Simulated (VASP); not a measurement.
These are LDA (Ceperley-Alder, Perdew-Zunger), VASP's LDA PAW potentials (set 64) (plane waves; VASP 6.6.1) values and carry that method's errors.

VASP input:

File POSCAR:
```
HfS3
1
    5.1139870000     0.0000000000     0.0000000000
    0.0000000000     3.5848440000     0.0000000000
   -1.2011800000     0.0000000000     9.0540090000
Hf S
2 6
Direct
  0.2855800000   0.7500000000   0.6513600000
  0.7144200000   0.2500000000   0.3486400000
  0.8757300000   0.7500000000   0.1781800000
  0.1242700000   0.2500000000   0.8218200000
  0.2377000000   0.2500000000   0.4481000000
  0.7623000000   0.7500000000   0.5519000000
  0.5271600000   0.2500000000   0.8219500000
  0.4728400000   0.7500000000   0.1780500000
```

File KPOINTS:
```
Automatic mesh
0
gamma
 4 5 2
0 0 0
```

INCAR:
```
SYSTEM = HfS3
PREC = Accurate
ENCUT = 300
EDIFF = 1E-6
NELM = 100
ALGO = Normal
LREAL = .FALSE.
LASPH = .TRUE.
ISMEAR = 0
SIGMA = 0.01
LMAXMIX = 6
LWAVE = .FALSE.
LCHARG = .FALSE.
ISIF = 2
```

POTCAR, in this order: Hf_pv S (LDA.64 set). Program: vasp_std.

What VASP printed:

### OSZICAR
```
       N       E                     dE             d eps       ncg     rms          rms(c)
DAV:   1     0.244990280356E+03    0.24499E+03   -0.20910E+04  1292   0.998E+02
DAV:   2    -0.439542951997E+02   -0.28894E+03   -0.28475E+03  1554   0.258E+02
DAV:   3    -0.622812592616E+02   -0.18327E+02   -0.18241E+02  1487   0.609E+01
DAV:   4    -0.626696338491E+02   -0.38837E+00   -0.38759E+00  1560   0.104E+01
DAV:   5    -0.626788713532E+02   -0.92375E-02   -0.92311E-02  1543   0.143E+00    0.698E+01
DAV:   6    -0.598854558406E+02    0.27934E+01   -0.93390E+00  1407   0.109E+01    0.482E+01
DAV:   7    -0.597232485542E+02    0.16221E+00   -0.32867E+00  1564   0.840E+00    0.458E+00
DAV:   8    -0.596218820459E+02    0.10137E+00   -0.74977E-01  1458   0.404E+00    0.297E+00
DAV:   9    -0.596208834322E+02    0.99861E-03   -0.87775E-02  1624   0.122E+00    0.102E+00
DAV:  10    -0.596199699688E+02    0.91346E-03   -0.15315E-02  1508   0.476E-01    0.853E-01
DAV:  11    -0.596196063323E+02    0.36364E-03   -0.30912E-03  1552   0.226E-01    0.127E-01
DAV:  12    -0.596195836518E+02    0.22681E-04   -0.19246E-04  1496   0.687E-02    0.502E-02
DAV:  13    -0.596195861942E+02   -0.25424E-05   -0.31878E-05  1568   0.239E-02    0.226E-02
DAV:  14    -0.596195858511E+02    0.34309E-06   -0.61888E-06  1312   0.107E-02
   1 F= -.59619586E+02 E0= -.59619586E+02  d E =-.114690E-35
```

**OUTCAR**
```
------------------------ aborting loop because EDIFF is reached ----------------------------------------
  FORCE on cell =-STRESS in cart. coord.  units (eV):
  Direction    XX          YY          ZZ          XY          YZ          ZX
  --------------------------------------------------------------------------------------
  Total       -3.6978269     -3.9602261     -3.6495456      0.0000000      0.0000000      0.0232310
  in kB      -35.6932717    -38.2260796    -35.2272367      0.0000000      0.0000000      0.2242374
  external PRESSURE =     -36.3821960 kB  Pullay stress =       0.0000000 kB
  volume of cell :      165.99
      direct lattice vectors                 reciprocal lattice vectors
     5.113987000  0.000000000  0.000000000     0.195542147  0.000000000  0.025942245
     0.000000000  3.584844000  0.000000000     0.000000000  0.278952166  0.000000000
    -1.201180000  0.000000000  9.054009000     0.000000000  0.000000000  0.110448311
 POSITION                                       TOTAL-FORCE (eV/Angst)
 -----------------------------------------------------------------------------------
      0.67805      2.68863      5.89742        -0.002302      0.000000     -0.030888
      3.23476      0.89621      3.15659         0.002302      0.000000      0.030888
      4.26445      2.68863      1.61324         0.209541      0.000000      0.163851
     -0.35164      0.89621      7.44077        -0.209541     -0.000000     -0.163851
      0.67735      0.89621      4.05710         0.004122      0.000000     -0.047406
      3.23546      2.68863      4.99691        -0.004122      0.000000      0.047406
      1.70858      0.89621      7.44194         0.208110     -0.000000     -0.137683
      2.20423      2.68863      1.61207        -0.208110      0.000000      0.137683
 -----------------------------------------------------------------------------------
    total drift:                                0.000000     -0.000000     -0.000000
  FREE ENERGIE OF THE ION-ELECTRON SYSTEM (eV)
  ---------------------------------------------------
  free  energy   TOTEN  =       -59.6195858511 eV

  energy  without entropy=      -59.6195858511  energy(sigma->0) =      -59.61958585
```
(Selected blocks of OUTCAR.)

At this cut-off the stress carries a Pulay error, which pulls relaxed volumes low.

The structure comes from a computed database's HfS3 entry; how it stands against other phases isn't given here. The cell was not relaxed at this level.
